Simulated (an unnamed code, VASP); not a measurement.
# SnS2 in two plane-wave programs

Aim: how closely do two programs agree when they are given the same cell, functional and k mesh? Of the first pair: The structure shown is the end of the unnamed-code relaxation below.

Method: plane waves, with VASP 6.6.1 beside it; PBE with D3(BJ), in the unnamed code.

## 1. The starting structure

The cell holds 9 atoms: 3 Sn and 6 S. Its edges and angles: a = 3.668 Å, b = 3.668 Å, c = 53.280 Å, α = 90.0°, β = 90.0°, γ = 120.0°. Vacuum lies along c.

## 2. The unnamed code: relaxation, PBE with D3(BJ)

The unnamed code runs on its PAW soft_1 files.

This run makes the geometry at which the two programs are then compared.

Input file input.yaml:

```yaml
crystal:
  lattice:
    - [3.667855842, 0.0, 0.0]
    - [-1.833927921, 3.1764563366, 0.0]
    - [0.0, 0.0, 53.28002888]
  atoms:
    - { symbol: Sn, position: [0.0, 0.0, 0.1793469439] }
    - { symbol: S, position: [0.3333333333, 0.6666666667, 0.2071237686] }
    - { symbol: S, position: [0.6666666667, 0.3333333333, 0.1515244452] }
    - { symbol: Sn, position: [0.0, 0.0, 0.2884758196] }
    - { symbol: S, position: [0.3333333333, 0.6666666667, 0.3162362935] }
    - { symbol: S, position: [0.6666666667, 0.3333333333, 0.2607153457] }
    - { symbol: Sn, position: [0.0, 0.0, 0.3976046953] }
    - { symbol: S, position: [0.3333333333, 0.6666666667, 0.425427194] }
    - { symbol: S, position: [0.6666666667, 0.3333333333, 0.3698278706] }
  periodic: [true, true, false]
kpoints:
  mp_grid: { grid: [9, 9, 1] }
hamiltonian:
  xc: pbe
  dispersion: d3bj
  pseudopotentials: { kind: paw, paw: { folder: soft_1 } }
scf:
  occupations: { method: fixed }
output:
  forces: true
  stress: true
  eigenvalues: true
relax:
  adjacent_minimum: "off"
  f_tol: 0.001
  max_steps: 60
  cell: { stress_2d_tol: 0.002 }
```

The run is started by

```bash
> dft run input.yaml --threads 8 --pin off --max-ram 20480MiB --backend cpu --events-out ev --progress --plain --runs-dir out
```

Numbers of over 12 decimals in the logs are rounded to 6 here.

Output:

```text
Engine: dft, aarch64-unknown-linux-gnu
Pseudopotentials: kind: paw
Pseudopotential: Sn, paw, valence charge 14, recommended cutoff 420 eV (normal), soft_1/Sn.paw
Pseudopotential: S, paw, valence charge 6, recommended cutoff 420 eV (normal), soft_1/S.paw
Functional definition: PBE
  parameter kappa = 0.804
  parameter beta = 0.066725
  exchange = pbe_x(kappa = kappa, mu = beta*pi^2/3)
  correlation = pbe_c(beta = beta)
Crystal: 9 atoms, lattice volume = 620.754 Å³
Basis set: ecut = 420 eV, 12095 PW (Γ), exchange–correlation on 50×50×720 points (8 copies of the dense FFT grid, shifted against one another)
Bands: 48, of which v1, the nominal top of the filled ones, is band 39 counted from 1 (38 counted from 0)
Symmetry: 12 space group operations
Space group: P-3m1 (ITA 164), of the structure as read, at distance tolerance 8.5e-5 Å
k-points: 12 of 81
Non-local potential: Sn, projectors of the file, l = 0: 2, l = 1: 2, l = 2: 2, l = 3: 1
Non-local potential: S, projectors of the file, l = 0: 2, l = 1: 2, l = 2: 1
PAW form: soft (Blöchl's): semilocal exchange-correlation on the pseudo side does not see the compensation charge
PAW one-centre angular grid: Sn, 590 points (default); XC on 64 Gauss nodes
PAW one-centre angular grid: S, 110 points (default); XC on 64 Gauss nodes
Initial density: superposition of atomic densities (neutral atoms: chi_scale 0, normalization atom)
Initial wavefunctions: pseudopotential atomic-orbital guess
Functional: x = pbe(κ = 0.804, μ = 0.219515), c = pbe(β = 0.066725)
SCF iter   1: F=—  HF=-23492.711935 eV  |F-HF|=—  |Δ(HF+E_count)|=         —  Δρ=2.32e-2  dr2=5.32e0  ethr=3.10e-3  ⟨swp⟩=7.6  Hψ=2963  notcnv=0  defer=75
preconditioner: auto → Resta (q_TF=auto, 1.931 Å⁻¹)  ε∞=1.7  [insulator: Δε(μ)=1.986 eV  Ē_g=15.210 eV  n_scr=32 (ndim 8)  ℏωp=13.2 eV  f_vac=0.658  ε∞_Penn≈1.7  vacuum switching on, ρ_ref=1.7e-2 e/Å³]
SCF iter   2: F=—  HF=-23491.241823 eV  |F-HF|=—  |Δ(HF+E_count)|=    1.47e0  Δρ=9.68e-3  dr2=4.89e-1  ethr=3.10e-3  ⟨swp⟩=4.7  Hψ=1482  notcnv=0  defer=77
SCF iter   3: F=—  HF=-23491.179451 eV  |F-HF|=—  |Δ(HF+E_count)|=   6.24e-2  Δρ=4.67e-3  dr2=8.83e-2  ethr=6.26e-4  ⟨swp⟩=3.8  Hψ=953  notcnv=0  defer=84
SCF iter   4: F=—  HF=-23491.187899 eV  |F-HF|=—  |Δ(HF+E_count)|=   8.45e-3  Δρ=1.15e-3  dr2=3.01e-2  ethr=1.13e-4  ⟨swp⟩=3.9  Hψ=1212  notcnv=0  defer=84
SCF iter   5: F=—  HF=-23491.192185 eV  |F-HF|=—  |Δ(HF+E_count)|=   4.29e-3  Δρ=1.06e-3  dr2=6.17e-2  ethr=3.86e-5  ⟨swp⟩=4.8  Hψ=1001  notcnv=0  defer=84
SCF iter   6: F=—  HF=-23491.185763 eV  |F-HF|=—  |Δ(HF+E_count)|=   6.42e-3  Δρ=2.84e-4  dr2=3.10e-3  ethr=3.86e-5  ⟨swp⟩=3.5  Hψ=793  notcnv=0  defer=84
SCF iter   7: F=—  HF=-23491.185790 eV  |F-HF|=—  |Δ(HF+E_count)|=   2.66e-5  Δρ=8.06e-5  dr2=7.24e-5  ethr=3.98e-6  ⟨swp⟩=3.5  Hψ=1050  notcnv=0  defer=84
SCF iter   8: F=—  HF=-23491.185856 eV  |F-HF|=—  |Δ(HF+E_count)|=   6.60e-5  Δρ=4.11e-5  dr2=1.43e-5  ethr=9.28e-8  ⟨swp⟩=3.4  Hψ=1245  notcnv=0  defer=84
SCF iter   9: F=—  HF=-23491.185860 eV  |F-HF|=—  |Δ(HF+E_count)|=   4.14e-6  Δρ=1.62e-5  dr2=2.79e-6  ethr=1.83e-8  ⟨swp⟩=3.0  Hψ=1190  notcnv=0  defer=84
SCF iter  10: F=—  HF=-23491.185859 eV  |F-HF|=—  |Δ(HF+E_count)|=   4.84e-7  Δρ=7.26e-6  dr2=5.63e-7  ethr=3.58e-9  ⟨swp⟩=3.8  Hψ=1345  notcnv=0  defer=84
[...]
SCF 1 converged in 12 iterations: F = -23491.185859 eV  dr2 = 7.05e-9
  greatest PAW one-centre occupation: 0.993 electrons in one spin orbital (limit 2), on the Sn atom at site 6 (counted from 0), in its partial waves of l = 2
relax step   1: F+E_penalty+E_count = -23491.18585921 eV  Δ(F+E_penalty+E_count) = +0.000e0 eV  max|allowed force component| = 1.818e-4 eV/Å  Δτ_max = 0.0000 Å  P = -0.001 N/m  Ω = 620.754 Å³  fix = [c, alpha, beta]  reactions: c -0.000 N/m  (12 SCF iters, dr2 threshold 1.00e-7 eV, accepted)
Initial density: handed on by an earlier stage of this run
Initial wavefunctions: pseudopotential atomic-orbital guess (no wavefunctions were taken with the density)
[...]
eigensolver tolerance schedule: the retry pair's looser diagonalisation over-reported the residual by 5085.72 of it (diagonalisation noise at an unbounded share of the residual, at the tolerance the schedule requests for it); recorded, not acted on — ethr = c·dr2/N_el stays at c = 1.0e-1
preconditioner: auto → Resta (q_TF=auto, 1.931 Å⁻¹)  ε∞=1.7  [insulator: Δε(μ)=1.471 eV  Ē_g=15.579 eV  n_scr=32 (ndim 8)  ℏωp=13.2 eV  f_vac=0.661  ε∞_Penn≈1.7  vacuum switching on, ρ_ref=1.8e-2 e/Å³]
[...]
SCF iter   3: F=—  HF=-23491.185859 eV  |F-HF|=—  |Δ(HF+E_count)|=   5.26e-8  Δρ=1.55e-6  dr2=5.24e-8  ethr=2.27e-10  ⟨swp⟩=2.1  Hψ=698  notcnv=0  defer=84
SCF iter   4: F=—  HF=-23491.185859 eV  |F-HF|=—  |Δ(HF+E_count)|=   4.48e-9  Δρ=1.11e-6  dr2=2.67e-8  ethr=6.72e-11  ⟨swp⟩=2.9  Hψ=776  notcnv=0  defer=84
SCF iter   5: F=—  HF=-23491.185859 eV  |F-HF|=—  |Δ(HF+E_count)|=   4.98e-9  Δρ=3.88e-7  dr2=2.03e-9  ethr=3.42e-11  ⟨swp⟩=3.0  Hψ=908  notcnv=0  defer=84
SCF iter   6: F=—  HF=-23491.185859 eV  |F-HF|=—  |Δ(HF+E_count)|=  3.93e-10  Δρ=2.25e-7  dr2=1.08e-9  ethr=2.60e-12  ⟨swp⟩=3.2  Hψ=1163  notcnv=0  defer=84
SCF iter   7: F=—  HF=-23491.185859 eV  |F-HF|=—  |Δ(HF+E_count)|=  5.82e-11  Δρ=1.39e-7  dr2=4.16e-10  ethr=1.38e-12  ⟨swp⟩=1.9  Hψ=637  notcnv=0  defer=84
SCF iter   8: F=—  HF=-23491.185859 eV  |F-HF|=—  |Δ(HF+E_count)|=  1.46e-11  Δρ=6.43e-8  dr2=6.89e-11  ethr=5.33e-13 (applied; sched 1.00e-12)  ⟨swp⟩=2.5  Hψ=819  notcnv=0  defer=84
SCF iter   9: F=—  HF=-23491.185859 eV  |F-HF|=—  |Δ(HF+E_count)|=  8.73e-11  Δρ=3.81e-8  dr2=2.28e-11  ethr=8.84e-14 (applied; sched 1.00e-12)  ⟨swp⟩=2.8  Hψ=880  notcnv=0  defer=84
SCF iter  10: F=—  HF=-23491.185859 eV  |F-HF|=—  |Δ(HF+E_count)|=  3.42e-10  Δρ=1.19e-8  dr2=1.98e-12  ethr=2.93e-14 (applied; sched 1.00e-12)  ⟨swp⟩=3.2  Hψ=1065  notcnv=0  defer=84
SCF iter  11: F=—  HF=-23491.185859 eV  |F-HF|=—  |Δ(HF+E_count)|=  1.31e-10  Δρ=3.32e-9  dr2=1.46e-13  ethr=2.54e-15 (applied; sched 1.00e-12)  ⟨swp⟩=3.2  Hψ=1078  notcnv=0  defer=84
SCF iter  12: F=-23491.185859 eV  HF=-23491.185859 eV  |F-HF|=1.78e-10  |Δ(HF+E_count)|=  2.33e-10  Δρ=5.28e-10  dr2=6.15e-15  ethr=1.00e-12  ⟨swp⟩=29.5  Hψ=5355  notcnv=0
SCF 2 converged in 12 iterations: F = -23491.185859 eV  dr2 = 6.15e-15
relax step   2: F+E_penalty+E_count = -23491.18585921 eV  Δ(F+E_penalty+E_count) = -5.861e-9 eV  max|allowed force component| = 1.463e-4 eV/Å  Δτ_max = 0.0000 Å  P = -0.001 N/m  Ω = 620.754 Å³  fix = [c, alpha, beta]  reactions: c -0.000 N/m  stress off target by 1.38e-3 N/m on what of the cell is left free  SCF on the basis re-selected at this cell (its energy is not comparable with the rows above)  (12 SCF iters)
basis re-selected at this cell: Δ(F+E_penalty+E_count) = -5.861e-9 eV, ΔP = -0.000 N/m vs the last step (what re-selecting the basis moved, of the pressure what is left beyond the Pulay correction that the steps carried, after the strain that the cell walked since its last selection, with what the two solves' SCF thresholds leave and, on support functions, any second-order correction that the steps lacked; it is no m [...]
SCF converged after 12 iterations
Free energy (F): -23491.185859 eV
Harris-Foulkes:  -23491.185859 eV  (|F-HF|=1.78e-10)
Internal energy: -23491.185859 eV  (E = F + TS)
E sigma→0 (E₀):  -23491.185859 eV
Fermi energy:    -6.670651 eV
--- Per-component energies (eV) ---
  E_band       = -1378.559506
  E_kinetic    = 1136.936901
  E_local      = -368474.553156  (includes V_loc(G=0)·N_el)
  E_nonlocal   = 643.227005
  E_hartree    = 183543.784656
  E_xc         = -907.035658
  E_vxc        = -732.329590  (∫ρ·V_xc dr)
  E_paw        = -16767.309841  (= ΣΔE_a)
  E_vpaw       = -1039.410827  (= ΣTr[D̂ρ^β])
  E_aug_tail   = 0.000883  (compensation charges beyond the density's cutoff)
  E_ewald      = 177336.411197
  E_disp       = -2.647845  (pairwise vdW)
  E_smearing   = -0.000000  (= −TS)
  E_closure    = 0.000000  (closes the sum)
  Σ components = -23491.185859   (vs F -23491.185859, Δ=0.00e0)
--- Forces (eV/Å), atoms counted from 1 ---
  atom   1  Sn    -0.00000000     0.00000000     0.00014627
  atom   2  S      0.00000000     0.00000000    -0.00007523
  atom   3  S     -0.00000000    -0.00000000    -0.00002496
  atom   4  Sn     0.00000000     0.00000000     0.00000000
  atom   5  S      0.00000000     0.00000000    -0.00006323
  atom   6  S      0.00000000    -0.00000000     0.00006323
  atom   7  Sn     0.00000000    -0.00000000    -0.00014627
  atom   8  S      0.00000000     0.00000000     0.00002496
  atom   9  S      0.00000000    -0.00000000     0.00007523
  max |Σ_I F_I| component: 7.40e-17 eV/Å
--- 2D stress c σ (N/m, compression-positive) ---
       -0.001378       0.000000       0.000000
        0.000000      -0.001378       0.000000
        0.000000       0.000000       0.000000
  P = ½ c Tr σ = -0.0014 N/m
--- Band table (eV; the first three rows and the last of 12) ---
  k-point 0: bands = [... 35 lower, -6.8862, -6.8763, -6.8469, -6.8469, -4.6418, -4.1917, -3.7468, -2.9760, ... 5 higher]
  k-point 1: bands = [... 35 lower, -6.8915, -6.8008, -6.7616, -6.7453, -4.0443, -3.8701, -3.7003, -2.3860, ... 5 higher]
  k-point 2: bands = [... 35 lower, -6.9614, -6.8377, -6.7901, -6.7488, -4.2752, -4.0427, -3.8354, -2.0267, ... 5 higher]
  k-point 11: bands = [... 35 lower, -7.4381, -7.4381, -7.0452, -7.0452, -4.5423, -4.1474, -3.7580, -1.1197, ... 5 higher]
--- Relaxed structure (1 steps of the walk, 1 accepted, 1 SCFs on fresh bases) ---
  F+E_penalty+E_count = -23491.18585921 eV   max|allowed force component| = 1.463e-4 eV/Å   (the final SCF, on the basis selected at the relaxed cell)
  cell:  # Å, volume = 620.7541 Å³
    - [3.667856, 0.0, 0.0]
    - [-1.833928, 3.176456, 0.0]
    - [0.0, 0.0, 53.28002888]
  atoms:
    - { symbol: Sn, position: [0.0, 0.0, 0.1793469439] }
    - { symbol: S, position: [0.333333, 0.666667, 0.2071237686] }
    - { symbol: S, position: [0.666667, 0.333333, 0.1515244452] }
    - { symbol: Sn, position: [0.0, 0.0, 0.2884758196] }
    - { symbol: S, position: [0.333333, 0.666667, 0.3162362935] }
    - { symbol: S, position: [0.666667, 0.333333, 0.2607153457] }
    - { symbol: Sn, position: [0.0, 0.0, 0.3976046953] }
    - { symbol: S, position: [0.333333, 0.666667, 0.425427194] }
    - { symbol: S, position: [0.666667, 0.333333, 0.3698278706] }
```

The job ended after 9 s (8 threads of Arm Neoverse V2, shared host; peak memory 1.7 GiB).

Reading the cycles: dr2 is the Hartree energy of the density residual (eV), the measure of convergence; HF is the Harris–Foulkes estimate of the energy, which meets the free energy F at convergence.

(Part 1 of 3 ends here.)

[Lines on the potential files, build, host, timing and source positions are cut from VASP's logs without a mark.]

[Logs are printed without paths, hosts, clocks, repeated set-up lines and the standing remarks that a program may print on its own settings, such as how far it seeks lower states.]

[Hosts, paths, dates, database ids (printed as entryN), source tags and the programs' standing remarks are cut or masked in the printed files.]

[VASP runs that did not converge can be left out without a line of their own.]
